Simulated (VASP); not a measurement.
# Lu3Au (Pm-3m) in VASP: a series of runs

Lu3Au is run at these levels: PBE; tasks: single point, relaxation of cell and atoms.

Program: VASP 6.6.1. These are calculated values, not measurements. Logs are shortened: lines on timing, memory, paths and dates and some standing lists are left out, and cuts for length are marked.

## Step 1: The cell of the first run

Symmetry: Pm-3m, No. 221, cubic system. The conventional cell has a = 4.616 Å, b = 4.616 Å, c = 4.616 Å, α = 90.00°, β = 90.00°, γ = 90.00°. Within 4.3 Å of Au (site symmetry m-3m) lie 12 Lu at 3.26 Å. Within 4.3 Å of Lu (site symmetry 4/mmm) lie 4 Au at 3.26 Å and 8 Lu at 3.26 Å.

## Step 2: Single point, PBE

INCAR

```
  PREC = Accurate
  ENCUT = 520
  EDIFF = 1E-6
  ISMEAR = -1
  SIGMA = 0.05
  LREAL = F
  LASPH = T
  NELM = 60
  ALGO = Normal
  ISIF = 2
  LWAVE = F
  LCHARG = T
  GGA = PE
  LELF = T
  LVHAR = T
  NBANDS = 51
```

KPOINTS

```
Automatic mesh
0
Gamma
  6 6 6
```

POSCAR

```
Lu3Au
1.0
    4.6156885360      0.0000000000      0.0000000000
    0.0000000000      4.6156885360      0.0000000000
    0.0000000000      0.0000000000      4.6156885360
Au Lu
1 3
Direct
    0.0000000000      0.0000000000      0.0000000000
    0.5000000000      0.5000000000      0.0000000000
    0.5000000000      0.0000000000      0.5000000000
    0.0000000000      0.5000000000      0.5000000000
```

Potentials or basis: VASP PAW PBE potentials, release 64 (Au, Lu).

Command:

```console
> cat potpaw_PBE.64/Au/POTCAR potpaw_PBE.64/Lu/POTCAR > POTCAR
> mpirun -np 1 vasp_std > vasp.out
```

OUTCAR:

```text
PREC = Accurate
   ENCUT = 520
   EDIFF = 1E-6
   ISMEAR = -1
   LREAL = F
   LASPH = T
   NELM = 60
   ISIF = 2
   GGA = PE

 ion  position               nearest neighbor table
   1  0.000  0.000  0.000-   2 3.26   3 3.26   4 3.26   3 3.26   4 3.26   2 3.26   4 3.26   4 3.26
                             2 3.26   3 3.26   3 3.26   2 3.26
   2  0.500  0.500  0.000-   1 3.26   3 3.26   4 3.26   3 3.26   4 3.26   1 3.26   3 3.26   3 3.26
                             1 3.26   4 3.26   4 3.26   1 3.26
   3  0.500  0.000  0.500-   1 3.26   2 3.26   4 3.26   1 3.26   2 3.26   2 3.26   4 3.26   2 3.26
                             1 3.26   4 3.26   1 3.26   4 3.26
   4  0.000  0.500  0.500-   1 3.26   2 3.26   3 3.26   1 3.26   2 3.26   1 3.26   3 3.26   1 3.26
                             2 3.26   3 3.26   2 3.26   3 3.26

  LATTYP: Found a simple cubic cell.
 ALAT       =     4.6156885360

  Lattice vectors:

 A1 = (   4.6156885360,   0.0000000000,   0.0000000000)
 A2 = (   0.0000000000,   4.6156885360,   0.0000000000)
 A3 = (   0.0000000000,   0.0000000000,   4.6156885360)

Analysis of symmetry for initial positions (statically):
=====================================================================
 Subroutine PRICEL returns:
 Original cell was already a primitive cell.

 Routine SETGRP: Setting up the symmetry group for a
 simple cubic supercell.

 Subroutine GETGRP returns: Found 48 space group operations
 (whereof 48 operations were pure point group operations)
 out of a pool of 48 trial point group operations.

The static configuration has the point symmetry O_h .

Analysis of symmetry for dynamics (positions and initial velocities):
=====================================================================
 Subroutine PRICEL returns:
 Original cell was already a primitive cell.

 Routine SETGRP: Setting up the symmetry group for a
 simple cubic supercell.

 Subroutine GETGRP returns: Found 48 space group operations
 (whereof 48 operations were pure point group operations)
 out of a pool of 48 trial point group operations.

The dynamic configuration has the point symmetry O_h .

 Subroutine INISYM returns: Found 48 space group operations
 (whereof 48 operations are pure point group operations),
 and found     1 'primitive' translations

----------------------------------------------------------------------------------------

                                     Primitive cell

  volume of cell :      98.3353

  direct lattice vectors                    reciprocal lattice vectors
     4.615688536  0.000000000  0.000000000     0.216652400  0.000000000  0.000000000
     0.000000000  4.615688536  0.000000000     0.000000000  0.216652400  0.000000000
     0.000000000  0.000000000  4.615688536     0.000000000  0.000000000  0.216652400

  length of vectors
     4.615688536  4.615688536  4.615688536     0.216652400  0.216652400  0.216652400

  position of ions in fractional coordinates (direct lattice)
     0.000000000  0.000000000  0.000000000
     0.500000000  0.500000000  0.000000000
     0.500000000  0.000000000  0.500000000
     0.000000000  0.500000000  0.500000000

  ion indices of the primitive-cell ions
   primitive index   ion index
                 1           1
                 2           2
                 3           3
                 4           4

----------------------------------------------------------------------------------------

 KPOINTS: Automatic mesh

Automatic generation of k-mesh.
 Grid dimensions read from file:
 generate k-points for:    6    6    6

 Generating k-lattice:

  Cartesian coordinates                     Fractional coordinates (reciprocal lattice)
     0.036108733  0.000000000  0.000000000     0.166666667  0.000000000  0.000000000
     0.000000000  0.036108733  0.000000000     0.000000000  0.166666667  0.000000000
     0.000000000  0.000000000  0.036108733     0.000000000  0.000000000  0.166666667

  Length of vectors
     0.036108733  0.036108733  0.036108733

  Shift w.r.t. Gamma in fractional coordinates (k-lattice)
     0.000000000  0.000000000  0.000000000

 Subroutine IBZKPT returns following result:
 ===========================================

 Found     20 irreducible k-points:

 Following reciprocal coordinates:
            Coordinates               Weight
  0.000000  0.000000  0.000000      1.000000
  0.166667  0.000000  0.000000      6.000000
  0.333333  0.000000  0.000000      6.000000
  0.500000  0.000000  0.000000      3.000000
  0.166667  0.166667  0.000000     12.000000
  0.333333  0.166667  0.000000     24.000000
[... 12 lines left out ...]
  0.500000  0.500000  0.333333      6.000000
  0.500000  0.500000  0.500000      1.000000
   k-points           NKPTS =     20   k-points in BZ     NKDIM =     20   number of bands    NBANDS=     51
   number of dos      NEDOS =    301   number of ions     NIONS =      4
   total plane-waves  NPLWV =  46656
   dimension x,y,z NGX =    36 NGY =   36 NGZ =   36
   dimension x,y,z NGXF=    72 NGYF=   72 NGZF=   72
   ions per type =               1   3
   NGX,Y,Z   is equivalent  to a cutoff of  12.97, 12.97, 12.97 a.u.
   NGXF,Y,Z  is equivalent  to a cutoff of  25.93, 25.93, 25.93 a.u.
 SYSTEM =  unknown system
   PREC   = accura    normal or accurate (medium, high low for compatibility)
   ISTART =      0    job   : 0-new  1-cont  2-samecut
   ICHARG =      2    charge: 1-file 2-atom 10-const
   ISPIN  =      1    spin polarized calculation?
   LNONCOLLINEAR =      F non collinear calculations
   LSORBIT =      F    spin-orbit coupling
   LASPH  =      T    aspherical Exc in radial PAW
   ENCUT  =  520.0 eV  38.22 Ry    6.18 a.u.   8.58  8.58  8.58*2*pi/ulx,y,z
   NELM   =     60;   NELMIN=  2; NELMDL= -5     # of ELM steps
   EDIFF  = 0.1E-05   stopping-criterion for ELM
   LREAL  =      F    real-space projection
   EDIFFG = 0.1E-04   stopping-criterion for IOM
   NSW    =      0    number of steps for IOM
   IBRION =     -1    ionic relax: 0-MD 1-quasi-New 2-CG
   NFREE  =      0    steps in history (QN), initial steepest desc. (CG)
   ISIF   =      2    stress and relaxation
   ISYM   =      2    0-nonsym 1-usesym 2-fastsym
   POTIM  = 0.5000    time-step for ionic-motion
   TEBEG  =    0.0;   TEEND  =   0.0 temperature during run
   PSTRESS=    0.0 pullay stress
   NELECT =      86.0000    total number of electrons
   NUPDOWN=      -1.0000    fix difference up-down
   EMIN   =  10.00;   EMAX   =-10.00  energy-range for DOS
   EFERMI =   0.00;   METHOD = LEGACY
   ISMEAR =    -1;   SIGMA  =   0.05  broadening in eV -4-tet -1-fermi 0-gaus
   EFERMI_NEDOS =   21; number of points for ismear=-14 and -15
   IALGO  =     38    algorithm
   IMIX   =      4    mixing-type and parameters
     AMIX     =   0.40;   BMIX     =  1.00
     AMIX_MAG =   1.60;   BMIX_MAG =  1.00
  volume/ion in A,a.u.               =      24.58       165.90
  Fermi-wavevector in a.u.,A,eV,Ry     =   1.565565  2.958489 33.347802  2.450994
  Thomas-Fermi vector in A             =   2.668022
   LORBIT       =      0    0 simple, 1 ext, 2 COOP (PROOUT), +10 PAW based schemes
   GGA     = PE    functional components
[... 5 lines left out ...]
 non-spin polarized calculation
  energy-cutoff  :      520.00
  volume of cell :       98.34
 maximum number of plane-waves:      2680
 NGX is ok and might be reduce to    36
   NGX = 17   NGY = 17   NGZ = 17

 number of electron      86.0000030 magnetization

 Free energy of the ion-electron system (eV)
  ---------------------------------------------------
  ext. energy  EPLUGINS =         0.00000000
  ---------------------------------------------------
  free energy    TOTEN  =       -17.80644939 eV

  energy without entropy =      -17.76858928  energy(sigma->0) =      -17.78751933

 E-fermi :   3.8546     XC(G=0): -11.3188

 val. band max:        3.7594672029   @ k =   0.3333   0.0000   0.0000
 cond. band min:       3.8552867545   @ k =   0.5000   0.0000   0.0000
 fundamental gap:      0.0958195517
 Fermi energy:         3.8545974688

 k-point     1 :       0.0000    0.0000    0.0000
  band No.  band energies     occupation
      1     -52.5498      2.00000
      2     -52.4869      2.00000
      3     -52.4869      2.00000
      4     -23.4960      2.00000
      5     -23.4960      2.00000
      6     -23.4960      2.00000
[... 43 lines left out ...]
     50       8.2935      0.00000
     51       8.2935      0.00000

 k-point     2 :       0.1667    0.0000    0.0000
  band No.  band energies     occupation
      1     -52.5460      2.00000
      2     -52.4906      2.00000
      3     -52.4869      2.00000
      4     -23.4756      2.00000
      5     -23.4756      2.00000
      6     -23.4635      2.00000
[... 43 lines left out ...]
     50       8.4292      0.00000
     51       8.4485      0.00000

 k-point     3 :       0.3333    0.0000    0.0000
  band No.  band energies     occupation
      1     -52.5364      2.00000
      2     -52.5002      2.00000
      3     -52.4869      2.00000
      4     -23.4271      2.00000
      5     -23.4271      2.00000
      6     -23.3715      2.00000
[... 43 lines left out ...]
     50       7.7271      0.00000
     51       7.9535      0.00000
[... 811 lines left out ...]
 k-point    19 :       0.5000    0.5000    0.3333
  band No.  band energies     occupation
      1     -52.5076      2.00000
      2     -52.5076      2.00000
      3     -52.5076      2.00000
      4     -23.6829      2.00000
      5     -23.4139      2.00000
      6     -23.3803      2.00000
[... 43 lines left out ...]
     50       7.6607      0.00000
     51       7.8043      0.00000

 k-point    20 :       0.5000    0.5000    0.5000
  band No.  band energies     occupation
      1     -52.5076      2.00000
      2     -52.5076      2.00000
      3     -52.5076      2.00000
      4     -23.7247      2.00000
      5     -23.4128      2.00000
      6     -23.4128      2.00000
[... 43 lines left out ...]
     50       7.6728      0.00000
     51       7.6728      0.00000

------------------------ aborting loop because EDIFF is reached ----------------------------------------

  FORCE on cell =-STRESS in cart. coord.  units (eV):
  Direction    XX          YY          ZZ          XY          YZ          ZX
  --------------------------------------------------------------------------------------
  -------------------------------------------------------------------------------------
  Total        0.0967919      0.0967919      0.0967919      0.0000000      0.0000000      0.0000000
  in kB        1.5770310      1.5770310      1.5770310      0.0000000      0.0000000      0.0000000
  external PRESSURE =       1.5770310 kB  Pullay stress =       0.0000000 kB

 VOLUME and BASIS-vectors are now :
 -----------------------------------------------------------------------------
  energy-cutoff  :      520.00
  volume of cell :       98.34
      direct lattice vectors                 reciprocal lattice vectors
     4.615688536  0.000000000  0.000000000     0.216652400  0.000000000  0.000000000
     0.000000000  4.615688536  0.000000000     0.000000000  0.216652400  0.000000000
     0.000000000  0.000000000  4.615688536     0.000000000  0.000000000  0.216652400

 POSITION                                       TOTAL-FORCE (eV/Angst)
 -----------------------------------------------------------------------------------
      0.00000      0.00000      0.00000         0.000000      0.000000      0.000000
      2.30784      2.30784      0.00000         0.000000      0.000000      0.000000
      2.30784      0.00000      2.30784         0.000000      0.000000      0.000000
      0.00000      2.30784      2.30784         0.000000      0.000000      0.000000
 -----------------------------------------------------------------------------------
    total drift:                                0.000000      0.000000      0.000000

  FREE ENERGIE OF THE ION-ELECTRON SYSTEM (eV)
  ---------------------------------------------------
  free  energy   TOTEN  =       -17.8064493858 eV

  energy  without entropy=      -17.7685892830  energy(sigma->0) =      -17.78751933
```

Run time: 56 s. Hardware: 1 thread of Intel Xeon 6975P-C (Granite Rapids), shared host; peak memory 0.25 GiB.

Results:

```
Free energy            : -17.8064 eV
Pressure               : 0.2 GPa
Band gap on the k mesh : zero (bands 43 and 44 overlap by 0.09 eV)
```

Levels at points of the mesh, in eV from the Fermi level:
```tsv
k point	band 39	band 40	band 41	band 42	band 43	band 44	band 45	band 46	band 47	band 48
(0.00, 0.00, 0.00)	-4.54	-3.23	0.05	0.05	0.05	0.30	0.30	1.88	1.88	1.88
(0.50, 0.00, 0.00)	-4.25	-3.84	-1.45	-0.23	-0.23	0.00	1.62	1.62	1.71	2.14
(0.50, 0.50, 0.00)	-3.93	-2.72	-2.72	-1.47	-0.31	0.26	0.55	0.55	2.06	2.06
(0.50, 0.50, 0.50)	-4.10	-1.28	-1.28	-1.28	0.09	0.09	0.09	0.64	1.98	1.98
```

Caveat: spin-orbit coupling is left out, which moves the levels of the heavy elements.

## Step 3: Relaxation of cell and atoms, PBE

This run uses another cell than the first one, of 23.74 Å³/atom.

INCAR

```
ALGO = Normal ; EDIFF = 1E-7
EDIFFG = -0.015 ; ENCUT = 600
GGA = PE ; IBRION = 2
ISIF = 3 ; ISMEAR = -1
LASPH = True ; LCHARG = False
LREAL = False ; LWAVE = False
NELM = 80 ; NSW = 90
PREC = Accurate ; SIGMA = 0.05
```

KPOINTS

```
k-points
0
Gamma
  6 6 6
```

POSCAR

```
Lu3Au
1.0
    4.5620000000      0.0000000000      0.0000000000
    0.0000000000      4.5620000000      0.0000000000
    0.0000000000      0.0000000000      4.5620000000
Au Lu
1 3
Direct
    0.0000000000      0.0000000000      0.0000000000
    0.5000000000      0.5000000000      0.0000000000
    0.5000000000      0.0000000000      0.5000000000
    0.0000000000      0.5000000000      0.5000000000
```

Potentials or basis: VASP PAW PBE potentials, release 64 (Au, Lu).

Command:

```console
> cat potpaw_PBE.64/Au/POTCAR potpaw_PBE.64/Lu/POTCAR > POTCAR
> mpirun -np 1 vasp_std > vasp.out
```

OUTCAR:

```text
EDIFF = 1E-7
   EDIFFG = -0.015
   ENCUT = 600
   GGA = PE
   IBRION = 2
   ISIF = 3
   ISMEAR = -1
   LASPH = True
   LREAL = False
   NELM = 80
   NSW = 90
   PREC = Accurate

 ion  position               nearest neighbor table
   1  0.000  0.000  0.000-   2 3.23   3 3.23   4 3.23   3 3.23   4 3.23   2 3.23   4 3.23   4 3.23
                             2 3.23   3 3.23   3 3.23   2 3.23
   2  0.500  0.500  0.000-   1 3.23   3 3.23   4 3.23   3 3.23   4 3.23   1 3.23   3 3.23   3 3.23
                             1 3.23   4 3.23   4 3.23   1 3.23
   3  0.500  0.000  0.500-   1 3.23   2 3.23   4 3.23   1 3.23   2 3.23   2 3.23   4 3.23   2 3.23
                             1 3.23   4 3.23   1 3.23   4 3.23
   4  0.000  0.500  0.500-   1 3.23   2 3.23   3 3.23   1 3.23   2 3.23   1 3.23   3 3.23   1 3.23
                             2 3.23   3 3.23   2 3.23   3 3.23

  LATTYP: Found a simple cubic cell.
 ALAT       =     4.5620000000

  Lattice vectors:

 A1 = (   4.5620000000,   0.0000000000,   0.0000000000)
 A2 = (   0.0000000000,   4.5620000000,   0.0000000000)
 A3 = (   0.0000000000,   0.0000000000,   4.5620000000)

Analysis of symmetry for initial positions (statically):
=====================================================================
 Subroutine PRICEL returns:
 Original cell was already a primitive cell.

 Routine SETGRP: Setting up the symmetry group for a
 simple cubic supercell.

 Subroutine GETGRP returns: Found 48 space group operations
 (whereof 48 operations were pure point group operations)
 out of a pool of 48 trial point group operations.

[... 150 lines left out ...]

--------------------------------------- Ionic step        1  -------------------------------------------

 number of electron      86.0000035 magnetization

 Free energy of the ion-electron system (eV)
  ---------------------------------------------------
  ext. energy  EPLUGINS =         0.00000000
  ---------------------------------------------------
  free energy    TOTEN  =       -17.77823118 eV

  energy without entropy =      -17.74320011  energy(sigma->0) =      -17.76071565

 E-fermi :   4.0627     XC(G=0): -11.5024

 val. band max:        4.0451387727   @ k =   0.3333   0.0000   0.0000
 cond. band min:       4.0802297768   @ k =   0.1667   0.0000   0.0000
 fundamental gap:      0.0350910041
 Fermi energy:         4.0626576310

 k-point     1 :       0.0000    0.0000    0.0000
  band No.  band energies     occupation
      1     -52.2585      2.00000
      2     -52.1850      2.00000
      3     -52.1850      2.00000
      4     -23.2460      2.00000
      5     -23.2460      2.00000
      6     -23.2460      2.00000
[... 1144 lines left out ...]
--------------------------------------- Ionic step        3  -------------------------------------------

 number of electron      86.0000030 magnetization

 Free energy of the ion-electron system (eV)
  ---------------------------------------------------
  ext. energy  EPLUGINS =         0.00000000
  ---------------------------------------------------
  free energy    TOTEN  =       -17.80716998 eV

  energy without entropy =      -17.76906466  energy(sigma->0) =      -17.78811732

 E-fermi :   3.8345     XC(G=0): -11.3015

 val. band max:        3.8328374570   @ k =   0.5000   0.3333   0.3333
 cond. band min:       3.8386945338   @ k =   0.5000   0.0000   0.0000
 fundamental gap:      0.0058570767
 Fermi energy:         3.8345156229

 k-point     1 :       0.0000    0.0000    0.0000
  band No.  band energies     occupation
      1     -52.5779      2.00000
      2     -52.5161      2.00000
      3     -52.5161      2.00000
      4     -23.5204      2.00000
      5     -23.5204      2.00000
      6     -23.5204      2.00000
[... 1100 lines left out ...]
  FREE ENERGIE OF THE ION-ELECTRON SYSTEM (eV)
  ---------------------------------------------------
  free  energy   TOTEN  =       -17.8071699798 eV

  energy  without entropy=      -17.7690646647  energy(sigma->0) =      -17.78811732

 reached required accuracy - stopping structural energy minimisation
```

OSZICAR:

```text
N       E                     dE             d eps       ncg     rms          rms(c)
DAV:   1     0.808255147993E+03    0.80826E+03   -0.32958E+04  3003   0.606E+03
DAV:   2     0.113429892561E+03   -0.69483E+03   -0.66392E+03  2600   0.933E+02
DAV:   3    -0.261058408205E+01   -0.11604E+03   -0.11235E+03  2215   0.222E+02
DAV:   4    -0.184669508383E+02   -0.15856E+02   -0.15608E+02  3187   0.653E+01
[... 41 lines left out ...]
DAV:   9    -0.178071692791E+02   -0.21556E-04   -0.20939E-04  3186   0.692E-02    0.149E-02
DAV:  10    -0.178071708593E+02   -0.15802E-05   -0.10411E-05  2788   0.279E-02    0.600E-03
DAV:  11    -0.178071706132E+02    0.24611E-06   -0.18155E-06  3177   0.109E-02    0.472E-03
DAV:  12    -0.178071699824E+02    0.63072E-06   -0.55887E-07  2295   0.932E-03    0.650E-04
DAV:  13    -0.178071699798E+02    0.26121E-08   -0.12167E-07  1398   0.174E-03
   3 F= -.17807170E+02 E0= -.17788117E+02  d E =-.289388E-01
```

CONTCAR:

```text
Lu3Au
   1.00000000000000
     4.6208685274370671    0.0000000000000000    0.0000000000000000
    -0.0000000000000000    4.6208685274370671   -0.0000000000000000
     0.0000000000000000   -0.0000000000000000    4.6208685274370671
  Au              Lu
     1     3
Direct
     0.0000000000000000    0.0000000000000000    0.0000000000000000
     0.5000000000000000    0.5000000000000000    0.0000000000000000
     0.5000000000000000    0.0000000000000000    0.5000000000000000
     0.0000000000000000    0.5000000000000000    0.5000000000000000

  0.00000000E+00  0.00000000E+00  0.00000000E+00
  0.00000000E+00  0.00000000E+00  0.00000000E+00
  0.00000000E+00  0.00000000E+00  0.00000000E+00
  0.00000000E+00  0.00000000E+00  0.00000000E+00
```

It took 3.1 min on 1 thread of Intel Xeon 6975P-C (Granite Rapids), shared host; peak memory 0.27 GiB.

Results:

| Quantity | Value |
| --- | --- |
| Free energy | -17.8072 eV |
| Relaxed volume | 24.67 Å³/atom |
| Relaxed cell | a = 4.621 Å, b = 4.621 Å, c = 4.621 Å, α = 90.00°, β = 90.00°, γ = 90.00° |
| Space group after relaxing (to 0.1 Å) | Pm-3m (No. 221) |
| Energy gained by relaxing | 7.2 meV/atom |
| Ionic steps | 3 |
| Pressure after relaxing | 0.0 GPa |
| Band gap on the k mesh | zero (bands 43 and 44 overlap by 0.09 eV) |

Step by step:
```csv
step,energy change (eV),largest force (eV/Å),pressure (GPa),volume (Å³)
1,0.0000,0.0000,2.57,94.94
2,-0.0240,0.0000,-0.95,100.28
3,-0.0289,0.0000,0.01,98.67
```

Final structure:
```
Au Lu
1.0
     4.62087    0.00000    0.00000
     0.00000    4.62087    0.00000
     0.00000    0.00000    4.62087
Au Lu
1 3
Direct
  0.00000 0.00000 0.00000
  0.50000 0.50000 0.00000
  0.50000 0.00000 0.50000
  0.00000 0.50000 0.50000
```

Caveat: spin-orbit coupling is left out, which moves the levels of the heavy elements.

The gap in the log of VASP goes by the Fermi energy; the results here count the filled bands.